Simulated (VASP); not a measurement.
Data:

```
CELL_PARAMETERS angstrom
      3.17962     0.00000     0.00000
     -1.58981     2.75363     0.00000
      0.00000     0.00000     5.12541
ATOMIC_POSITIONS crystal
  Zr 0.33333 0.66667 0.25000
  Zr 0.66667 0.33333 0.75000
```

Computed with PBEsol GGA, VASP's PBE PAW potentials (set 64) (plane waves; VASP). Numerical set-up: 400 eV cut-off, 15×15×8 Γ-centred mesh, tetrahedra with Blöchl corrections, potentials Zr_sv.

Question: Tabulate the total density of states (states/eV per cell) of the occupied valence bands, up to just above the Fermi level, against energy (eV; zero at the valence-band maximum or, without a gap, the Fermi level).

Answer: 
(E (eV), DOS (states/eV)): (-9.90, 0.00); (-9.36, 0.00); (-8.81, 0.00); (-8.27, 0.00); (-7.72, 0.00); (-7.18, 0.00); (-6.63, 0.00); (-5.97, 0.00); (-5.43, 0.09); (-4.88, 0.18); (-4.34, 0.28); (-3.79, 0.43); (-3.25, 0.99); (-2.70, 2.04); (-2.15, 2.85); (-1.61, 1.79); (-1.06, 3.01); (-0.52, 2.16); (0.14, 3.64)
Within 2 eV below the Fermi level the largest weight inside VASP's projection spheres is Zr d.

The structure comes from a measured Zr entry (P6_3/mmc) of the Crystallography Open Database, whose conditions weren't checked. It was relaxed first.
